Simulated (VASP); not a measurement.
OSZICAR of a VASP run on LiF (rock salt):

**OSZICAR**
```
       N       E                     dE             d eps       ncg     rms          rms(c)
DAV:   1     0.218679020641E+02    0.21868E+02   -0.52980E+03  1456   0.101E+03
DAV:   2    -0.948249884367E+01   -0.31350E+02   -0.30929E+02  1452   0.182E+02
DAV:   3    -0.101520247464E+02   -0.66953E+00   -0.66803E+00  1745   0.244E+01
DAV:   4    -0.101599074105E+02   -0.78827E-02   -0.78821E-02  1644   0.244E+00
DAV:   5    -0.101599312341E+02   -0.23824E-04   -0.23824E-04  1702   0.109E-01    0.449E+00
RMM:   6    -0.963716796024E+01    0.52276E+00   -0.11572E+00  1296   0.975E+00    0.134E+00
RMM:   7    -0.964757782712E+01   -0.10410E-01   -0.36078E-02  1372   0.193E+00    0.927E-01
RMM:   8    -0.965507842215E+01   -0.75006E-02   -0.17208E-02  1359   0.187E+00    0.254E-01
RMM:   9    -0.965421185218E+01    0.86657E-03   -0.21376E-03  1438   0.501E-01    0.119E-01
RMM:  10    -0.965424497918E+01   -0.33127E-04   -0.16578E-03  1434   0.432E-01    0.582E-02
RMM:  11    -0.965428217437E+01   -0.37195E-04   -0.35761E-04  1430   0.168E-01    0.169E-02
RMM:  12    -0.965430004427E+01   -0.17870E-04   -0.15728E-04  1235   0.981E-02    0.125E-02
RMM:  13    -0.965430354630E+01   -0.35020E-05   -0.61149E-05  1184   0.703E-02
   1 F= -.96543035E+01 E0= -.96543035E+01  d E =-.965430E+01
```

Question: Which electronic solver shows in the log?

Answer: It is blocked Davidson (ALGO = Normal, or the opening steps of other solvers) and then RMM-DIIS (ALGO = Fast or VeryFast). The INCAR had ALGO = Fast.

Question: Can the final energy be trusted as converged?

Answer: Only in part. Self-consistency was reached at a cutoff of 450 eV and a 12×12×12 k-mesh, but one log can't show whether the energy is converged with cutoff and k-mesh. It stopped with EDIFF = 1E-5, NELM = 100, NSW = 20 and EDIFFG = -0.03 after 1 ionic step (PBE GGA, plane waves, VASP's PBE PAW potentials (set 64)).

The compound is LiF in the rock salt structure. It was relaxed first.
